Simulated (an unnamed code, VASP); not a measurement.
**HfO2 in two plane-wave programs**

Aim: how closely do two programs agree when they are given the same cell, functional and k mesh? The cell is taken from a series of runs on this material, whose earlier steps may have relaxed, scaled, displaced or heated it; both programs get it as it stands.

Main program and level: unnamed code; plane waves, with VASP 6.6.1 beside it; PBEsol.

## 1. The structure

The cell holds 3 atoms: 1 Hf and 2 O. Cell: a = 3.240 Å, b = 3.240 Å, c = 20.000 Å, α = 90.0°, β = 90.0°, γ = 120.0°. Vacuum lies along c.

## 2. The unnamed code: single point, PBEsol, pair 1

The unnamed code runs on its default PAW (the set named soft_2) files.

A single point takes one fixed geometry, so differences don't come from the geometry; what else differs is listed under the comparison.

Contents of input.yaml:

```yaml
crystal:
  lattice:
    - [3.24, 0.0, 0.0]
    - [-1.62, 2.80592, 0.0]
    - [0.0, 0.0, 20.0]
  atoms:
    - { symbol: Hf, position: [0.333333, 0.666667, 0.5] }
    - { symbol: O, position: [0.666667, 0.333333, 0.56125] }
    - { symbol: O, position: [0.666667, 0.333333, 0.43875] }
  periodic: [true, true, false]
kpoints:
  mp_grid: { grid: [6, 6, 1] }
hamiltonian:
  xc: pbesol
scf:
  occupations: { method: gaussian, width: 0.1 }
output:
  forces: true
  stress: true
  eigenvalues: true
```

Command:

```
$ dft run input.yaml --threads 8 --pin off --max-ram 14336MiB --backend cpu --events-out ev --progress --plain --runs-dir out
```

Numbers of over 12 decimals in the logs are rounded to 6 here.

The log of the run:

```text
Warning: crystal.periodic: the lattice vector that does not repeat stood 0.000° off the slab's normal, 20.000 Å along it as the deck builds it. The run solves the slab on a vector along the normal, 28.700 Å long, with every atom where it was (on the deck's vector they left 17.55 Å outside them, and the widest stretch free of ions among them is 1.23 Å). A fractional position that the run reports is one of the run's ce [...]
Warning: the atoms were moved onto the symmetric positions of the space group found under crystal.symmetry.tolerance 1.0e-5 (fractional; no operation is sought that the atoms, as they stand in a round, miss by more than twice it, and no atom is moved by as much as it), and the run uses the moved positions. Before a round's move an operation carried an atom to 4.32e-6 Å from where it should land, the largest such dist [...]
crystal.periodic: the lattice vector that does not repeat stood 0.000° off the slab's normal, 20.000 Å along it as the deck builds it. The run solves the slab on a vector along the normal, 28.700 Å long, with every atom where it was (on the deck's vector they left 17.55 Å outside them, and the widest stretch free of ions among them is 1.23 Å). A fractional position that the run reports is one of the run's cell, which [...]
Engine: dft, aarch64-unknown-linux-gnu
Pseudopotentials: kind: paw
Pseudopotential: Hf, paw, valence charge 26, recommended cutoff 420 eV (normal), Hf.paw
Pseudopotential: O, paw, valence charge 6, recommended cutoff 420 eV (normal), O.paw
Functional definition: PBEsol
  exchange = pbesol_x
  correlation = pbesol_c
Crystal: 3 atoms, lattice volume = 260.917 Å³
Basis set: ecut = 420 eV, 5195 PW (Γ), exchange–correlation on 48×48×384 points (8 copies of the dense FFT grid, shifted against one another)
Bands: 23, of which v1, the nominal top of the filled ones, is band 19 counted from 1 (18 counted from 0)
Symmetry: 12 space group operations
Space group: P-6m2 (ITA 187), of the structure as read, at distance tolerance 6.4e-5 Å
k-points: 7 of 36 (time reversal used)
Non-local potential: Hf, projectors of the file, l = 0: 3, l = 1: 2, l = 2: 2, l = 3: 3
Non-local potential: O, projectors of the file, l = 0: 2, l = 1: 2, l = 2: 1
PAW form: soft (Blöchl's): semilocal exchange-correlation on the pseudo side does not see the compensation charge
PAW frozen core: Hf, regenerated for the run's functional, and the local potential with it (the file was generated under x = pbe(κ = 0.804, μ = 0.219515), c = pbe(β = 0.066725))
PAW frozen core: O, regenerated for the run's functional, and the local potential with it (the file was generated under x = pbe(κ = 0.804, μ = 0.219515), c = pbe(β = 0.066725))
PAW one-centre angular grid: Hf, 590 points (default); XC on 64 Gauss nodes
PAW one-centre angular grid: O, 110 points (default); XC on 64 Gauss nodes
Initial density: superposition of atomic densities (neutral atoms: chi_scale 0, normalization atom), corrected by the library's trained network
Initial wavefunctions: pseudopotential atomic-orbital guess
Functional: x = pbesol(κ = 0.804, μ = 0.123457), c = pbesol(β = 0.046)
SCF iter   1: F=—  HF=-16722.367836 eV  |F-HF|=—  |Δ(HF+E_count)|=         —  Δρ=7.33e-3  dr2=1.30e-1  ethr=1.77e-3  ⟨swp⟩=11.6  Hψ=1129  notcnv=0
preconditioner: auto → Resta (q_TF=auto, 1.979 Å⁻¹)  ε∞=1.7  [insulator: Δε(μ)=1.720 eV  Ē_g=16.865 eV  σ=0.100 eV  W_gap=1.00  n_scr=18 (ndim 8)  ℏωp=13.8 eV  f_vac=0.818  D(μ)=0.00/eV (n_scr^D=0)  ε∞_Penn≈1.7  vacuum switching on, ρ_ref=2.1e-2 e/Å³]
SCF iter   2: F=—  HF=-16722.360741 eV  |F-HF|=—  |Δ(HF+E_count)|=   7.09e-3  Δρ=5.60e-3  dr2=8.57e-2  ethr=3.41e-4  ⟨swp⟩=3.0  Hψ=412  notcnv=0
SCF iter   3: F=—  HF=-16722.343572 eV  |F-HF|=—  |Δ(HF+E_count)|=   1.72e-2  Δρ=1.45e-3  dr2=2.47e-3  ethr=2.26e-4  ⟨swp⟩=3.0  Hψ=327  notcnv=0
SCF iter   4: F=—  HF=-16722.343771 eV  |F-HF|=—  |Δ(HF+E_count)|=   1.99e-4  Δρ=3.43e-4  dr2=1.82e-4  ethr=6.51e-6  ⟨swp⟩=3.7  Hψ=435  notcnv=0
SCF iter   5: F=—  HF=-16722.343794 eV  |F-HF|=—  |Δ(HF+E_count)|=   2.28e-5  Δρ=1.26e-4  dr2=1.77e-5  ethr=4.78e-7  ⟨swp⟩=3.3  Hψ=370  notcnv=0
SCF iter   6: F=—  HF=-16722.343776 eV  |F-HF|=—  |Δ(HF+E_count)|=   1.82e-5  Δρ=6.12e-5  dr2=6.35e-6  ethr=4.65e-8  ⟨swp⟩=3.9  Hψ=413  notcnv=0
SCF iter   7: F=—  HF=-16722.343773 eV  |F-HF|=—  |Δ(HF+E_count)|=   2.77e-6  Δρ=1.56e-5  dr2=3.90e-7  ethr=1.67e-8  ⟨swp⟩=2.6  Hψ=317  notcnv=0
SCF iter   8: F=-16722.343773 eV  HF=-16722.343773 eV  |F-HF|=3.22e-9  |Δ(HF+E_count)|=   1.10e-7  Δρ=2.44e-6  dr2=9.95e-9  ethr=2.63e-10  ⟨swp⟩=12.7  Hψ=1153  notcnv=0
SCF 1 converged in 8 iterations: F = -16722.343773 eV  dr2 = 9.95e-9
  greatest PAW one-centre occupation: 0.999 electrons in one spin orbital (limit 2), on the Hf atom at site 0 (counted from 0), in its partial waves of l = 3
SCF converged after 8 iterations
Free energy (F): -16722.343773 eV
Harris-Foulkes:  -16722.343773 eV  (|F-HF|=3.22e-9)
Internal energy: -16722.343773 eV  (E = F + TS)
E sigma→0 (E₀):  -16722.343773 eV
Fermi energy:    -7.309631 eV
--- Per-component energies (eV) ---
  E_band       = -868.446734
  E_kinetic    = 759.431015
  E_local      = -95468.370800  (includes V_loc(G=0)·N_el)
  E_nonlocal   = -1142.406883
  E_hartree    = 47038.006525
  E_xc         = -439.533182
  E_vxc        = -447.786945  (∫ρ·V_xc dr)
  E_paw        = -7108.561613  (= ΣΔE_a)
  E_vpaw       = 1354.663354  (= ΣTr[D̂ρ^β])
  E_aug_tail   = 0.004766  (compensation charges beyond the density's cutoff)
  E_ewald      = 39637.764732
  E_core_change = 1.321667  (= ΣΔE_core)
  E_smearing   = -0.000000  (= −TS)
  E_closure    = -0.000000  (closes the sum)
  Σ components = -16722.343773   (vs F -16722.343773, Δ=0.00e0)
--- Forces (eV/Å), atoms counted from 1 ---
  atom   1  Hf    -0.00000000    -0.00000000    -0.00000000
  atom   2  O      0.00000000    -0.00000000    -2.04681434
  atom   3  O      0.00000000    -0.00000000     2.04681434
  max |Σ_I F_I| component: 6.48e-16 eV/Å
--- 2D stress c σ (N/m, compression-positive) ---
      -11.516186       0.000000       0.000000
        0.000000     -11.516186       0.000000
        0.000000       0.000000       0.000000
  P = ½ c Tr σ = -11.5162 N/m
--- Band table (eV; the first three rows and the last of 7) ---
  k-point 0: bands = [... 15 lower, -10.9273, -9.7595, -9.7595, -8.3822, -5.1623, -3.7201, -2.9533, -2.9533]
  k-point 1: bands = [... 15 lower, -10.6222, -10.0849, -10.0383, -8.2849, -5.2626, -3.2721, -2.7942, -2.7858]
  k-point 2: bands = [... 15 lower, -10.6395, -10.5227, -10.0255, -8.3128, -6.1229, -2.6212, -2.4229, -2.2006]
  k-point 6: bands = [... 15 lower, -10.7723, -10.7313, -9.6677, -8.4879, -6.3401, -3.7663, -1.7642, -0.7957]
```

Wall time 0.91 s (8 threads of Arm Neoverse V1, shared host); peak memory 0.57 GiB.

## 3. VASP: single point, PBEsol, pair 1

The same cell, functional, mesh and smearing now go to VASP, with its own data sets.

Lines of VASP's logs that name or quote its potential files are left out.

Contents of INCAR:

```
SYSTEM = HfO2
PREC = Accurate
ENCUT = 520
EDIFF = 1E-06
NELM = 120
ISMEAR = 0
SIGMA = 0.1
LREAL = .FALSE.
ALGO = Normal
GGA = PS
NBANDS = 17
LASPH = .TRUE.
LORBIT = 11
LWAVE = .FALSE.
LCHARG = .FALSE.
ISIF = 2
LDIPOL = .TRUE.
IDIPOL = 3
DIPOL = 0.5 0.5 0.5
LVHAR = .TRUE.
GGA_COMPAT = .FALSE.
EFERMI = MIDGAP
NELMDL = -8
KPAR = 2
```

Contents of POSCAR:

```
HfO2
1.0
    3.2400000000      0.0000000000      0.0000000000
   -1.6200000000      2.8059200000      0.0000000000
    0.0000000000      0.0000000000     20.0000000000
Hf O
1 2
Direct
    0.3333330000      0.6666670000      0.5000000000
    0.6666663333      0.3333336667      0.5612500000
    0.6666663333      0.3333336667      0.4387500000
```

Contents of KPOINTS:

```
Automatic mesh
0
Gamma
6 6 1
0 0 0
```

The projector-augmented-wave data sets are Hf_pv and O (PBE family, release 64).

Command:

```
$ mpirun -np 2 vasp_std
```

The log of the run:

```text
[banner, memory and clock lines left out]
running    2 mpi-ranks, on    1 nodes
 distrk:  each k-point on    1 cores,    2 groups
 distr:  one band on    1 cores,    1 groups

 POSCAR found type information on POSCAR HfO
 POSCAR found :  2 types and       3 ions
|                                                                             |
|               ----> ADVICE to this user running VASP <----                  |
|                                                                             |
|     You enforced a specific xc type in the INCAR file but a different       |
|     [... a line on the potential file left out ...]
|     I HOPE YOU KNOW WHAT YOU ARE DOING!                                     |
|                                                                             |

 LDA part: xc-table for (Slater+PW92), standard interpolation
 POSCAR, INCAR and KPOINTS ok, starting setup
 FFT: planning ... GRIDC
 FFT: planning ... GRID_SOFT
 FFT: planning ... GRID
 WAVECAR not read
 entering main loop
       N       E                     dE             d eps       ncg     rms          rms(c)
DAV:   1     0.124820108110E+03    0.12482E+03   -0.11078E+04   294   0.101E+03
DAV:   2    -0.188774964397E+02   -0.14370E+03   -0.14002E+03   319   0.228E+02
DAV:   3    -0.339398080223E+02   -0.15062E+02   -0.14997E+02   307   0.745E+01
DAV:   4    -0.341489431944E+02   -0.20914E+00   -0.20857E+00   359   0.961E+00
DAV:   5    -0.341513077045E+02   -0.23645E-02   -0.23626E-02   324   0.993E-01
DAV:   6    -0.341513715177E+02   -0.63813E-04   -0.63809E-04   348   0.159E-01
DAV:   7    -0.341513739863E+02   -0.24687E-05   -0.24685E-05   324   0.280E-02
DAV:   8    -0.341513740915E+02   -0.10520E-06   -0.10532E-06   316   0.575E-03    0.391E+01
DAV:   9    -0.291954321650E+02    0.49559E+01   -0.25807E+01   281   0.324E+01    0.401E+01
DAV:  10    -0.289784846117E+02    0.21695E+00   -0.18411E+00   296   0.797E+00    0.349E+01
DAV:  11    -0.288806757950E+02    0.97809E-01   -0.17698E+00   287   0.104E+01    0.205E+01
DAV:  12    -0.287810177873E+02    0.99658E-01   -0.20184E-01   278   0.359E+00    0.119E+00
DAV:  13    -0.287791284678E+02    0.18893E-02   -0.13179E-02   316   0.712E-01    0.112E+00
DAV:  14    -0.287786714620E+02    0.45701E-03   -0.11610E-03   315   0.213E-01    0.420E-01
DAV:  15    -0.287786018872E+02    0.69575E-04   -0.47267E-04   292   0.127E-01    0.294E-02
DAV:  16    -0.287785864302E+02    0.15457E-04   -0.41037E-05   314   0.410E-02    0.948E-02
DAV:  17    -0.287786158764E+02   -0.29446E-04   -0.10097E-05   263   0.252E-02    0.629E-02
DAV:  18    -0.287786407761E+02   -0.24900E-04   -0.86362E-07   203   0.513E-03    0.613E-02
DAV:  19    -0.287787038283E+02   -0.63052E-04   -0.15657E-05   253   0.180E-02    0.298E-02
DAV:  20    -0.287787157888E+02   -0.11961E-04   -0.52862E-07   238   0.395E-03    0.209E-02
DAV:  21    -0.287787256651E+02   -0.98763E-05   -0.37612E-07   213   0.356E-03    0.156E-03
DAV:  22    -0.287787283156E+02   -0.26505E-05   -0.34043E-07   229   0.261E-03    0.298E-03
DAV:  23    -0.287787329816E+02   -0.46660E-05   -0.14826E-07   186   0.144E-03    0.406E-04
DAV:  24    -0.287787339331E+02   -0.95148E-06   -0.19405E-08   149   0.524E-04
   1 F= -.28778734E+02 E0= -.28778734E+02  d E =-.585468E-40
```

Hardware: 2 MPI ranks of AMD EPYC 9R45 (Zen 5), shared host.

OUTCAR, selected parts (step 3):

```text
ion  position               nearest neighbor table
   1  0.333  0.667  0.500-   2 2.24   3 2.24   2 2.24   3 2.24   2 2.24   3 2.24
   2  0.667  0.333  0.561-   1 2.24   1 2.24   1 2.24
   3  0.667  0.333  0.439-   1 2.24   1 2.24   1 2.24

  LATTYP: Found a hexagonal cell.
 ALAT       =     3.2400000000
 C/A-ratio  =     6.1728395062

 Subroutine GETGRP returns: Found 12 space group operations
 (whereof 12 operations were pure point group operations)

The static configuration has the point symmetry D_3h.

 Found      7 irreducible k-points:

   k-points           NKPTS =      7   k-points in BZ     NKDIM =      7   number of bands    NBANDS=     17

   dimension x,y,z NGX =    24 NGY =   24 NGZ =  150
   dimension x,y,z NGXF=    48 NGYF=   48 NGZF=  300

   ENCUT  =  520.0 eV  38.22 Ry    6.18 a.u.   6.02  6.02 37.19*2*pi/ulx,y,z

   NELECT =      22.0000    total number of electrons

 k-points in reciprocal lattice and weights: Automatic mesh
   0.00000000  0.00000000  0.00000000       0.028
   0.16666667  0.00000000  0.00000000       0.167
   0.33333333  0.00000000  0.00000000       0.167
   0.50000000  0.00000000  0.00000000       0.083
   0.16666667  0.16666667  0.00000000       0.167
   0.33333333  0.16666667  0.00000000       0.333
   0.33333333  0.33333333  0.00000000       0.056

 dipolmoment           0.000000      0.000000      0.000000 electrons x Angstroem

 average (electrostatic) potential at core
       1 -47.7851       2 -79.5646       3 -79.5646

 E-fermi :  -5.0521

 k-point     1 :       0.0000    0.0000    0.0000
  band No.  band energies     occupation
    ...
      7      -8.6658      2.00000
      8      -8.6658      2.00000
      9      -7.5239      2.00000
     10      -7.5239      2.00000
     11      -6.1181      2.00000
     12      -2.9541      0.00000
     13      -1.4716      0.00000
     14      -0.7119      0.00000
     15      -0.7119      0.00000
     16      -0.0377      0.00000
    ...

 k-point     2 :       0.1667    0.0000    0.0000
  band No.  band energies     occupation
    ...
      7      -9.2121      2.00000
      8      -8.3652      2.00000
      9      -7.8431      2.00000
     10      -7.7964      2.00000
     11      -6.0173      2.00000
     12      -3.0270      0.00000
     13      -1.0315      0.00000
     14      -0.5588      0.00000
     15      -0.5500      0.00000
     16      -0.0922      0.00000
    ...

 k-point     3 :       0.3333    0.0000    0.0000
  band No.  band energies     occupation
    ...
      7      -8.7508      2.00000
      8      -8.3834      2.00000
      9      -8.2677      2.00000
     10      -7.7731      2.00000
     11      -6.0396      2.00000
     12      -3.8826      0.00000
     13      -0.3857      0.00000
     14      -0.1822      0.00000
     15       0.0248      0.00000
     16       1.3262      0.00000
    ...

  Total       -6.9628526     -6.9628411     -5.3363642      0.0000000      0.0000000      0.0000000
  in kB      -61.3546510    -61.3545501    -47.0225042      0.0000000      0.0000000      0.0000000
  external PRESSURE =     -56.5772351 kB  Pullay stress =       0.0000000 kB

  energy-cutoff  :      520.00
  volume of cell :      181.82
      direct lattice vectors                 reciprocal lattice vectors
     3.240000000  0.000000000  0.000000000     0.308641975  0.178194674  0.000000000
    -1.620000000  2.805920000  0.000000000     0.000000000  0.356389348  0.000000000
     0.000000000  0.000000000 20.000000000     0.000000000  0.000000000  0.050000000

 POSITION                                       TOTAL-FORCE (eV/Angst)
 -----------------------------------------------------------------------------------
     -0.00000      1.87061     10.00000         0.000000     -0.000000      0.000000
      1.62000      0.93531     11.22500        -0.000000      0.000000     -2.157311
      1.62000      0.93531      8.77500        -0.000000      0.000000      2.157311
 -----------------------------------------------------------------------------------
    total drift:                                0.004224     -0.002342      0.000000

  FREE ENERGIE OF THE ION-ELECTRON SYSTEM (eV)
  ---------------------------------------------------
  free  energy   TOTEN  =       -28.7787339331 eV

  energy  without entropy=      -28.7787339331  energy(sigma->0) =      -28.77873393

 vacuum level on the upper side and lower side of the slab         2.291         2.291

 total charge
# of ion       s       p       d       tot
------------------------------------------
    1        0.294   6.474   1.387   8.154
    2        1.565   3.362   0.000   4.927
    3        1.565   3.362   0.000   4.927
--------------------------------------------------
tot          3.424  13.198   1.387  18.009

[... 3 further parts left out ...]
```

The run ends at a pressure of -5.66 GPa, with forces up to 2.2 eV/Å.

## 4. Side by side

Known differences besides the potentials themselves: the unnamed code cuts the interaction across the vacuum, VASP repeats the sheet with a dipole correction (LDIPOL); the data sets hold 38 valence electrons in the unnamed code (on its default PAW (the set named soft_2) files) and 22 in VASP; the cutoff is 420 eV in the unnamed code and 520 eV in VASP; the unnamed code makes its cores anew for this functional, VASP keeps those of its PBE data sets. Total energies have different zeros and are not compared.

Compared:

| quantity | unnamed code | VASP | difference |
| --- | --- | --- | --- |
| gap on the k mesh (eV) | 1.922 | 1.888 | +0.034 |

Forces (eV/Å; atoms numbered as in POSCAR):

| atom | unnamed code x, y, z | VASP x, y, z |
| --- | --- | --- |
| Hf1 | 0.000, 0.000, 0.000 | 0.000, 0.000, 0.000 |
| O2 | 0.000, 0.000, -2.047 | 0.000, 0.000, -2.157 |
| O3 | 0.000, 0.000, 2.047 | 0.000, 0.000, 2.157 |

The forces differ by 52 meV/Å r.m.s., which is 5.1 % of the r.m.s. force of 1.017 eV/Å (both taken over all components). A gap on the mesh is an upper bound, since the band edges may lie between its points; neither run holds spin-orbit coupling, which can move the band edges of a compound of Hf. Where the cell holds vacuum, a pressure given here is an average over it and none of the material.

## 5. Further runs

Further runs change the set-up of one program: the unnamed code's method, potentials or start, or VASP's data sets, cutoff or form of LDA. The table gives the unnamed code less VASP for each quantity, since a change that brings one quantity closer may part another.

| run | r.m.s. force difference (meV/Å) | gap on the k mesh (eV) |
| --- | --- | --- |
| as above | 52 | 0.034 |
| VASP with the data sets Hf_sv and O | 32 | 0.034 |

(Part 1 of 2 ends here.)

[Lines on the potential files, build, host, timing and source positions are cut from VASP's logs without a mark.]

[Logs are printed without paths, hosts, clocks, repeated set-up lines and the standing remarks that a program may print on its own settings, such as how far it seeks lower states.]

[Hosts, paths, dates, database ids (printed as entryN), source tags and the programs' standing remarks are cut or masked in the printed files.]

[VASP runs that did not converge can be left out without a line of their own.]
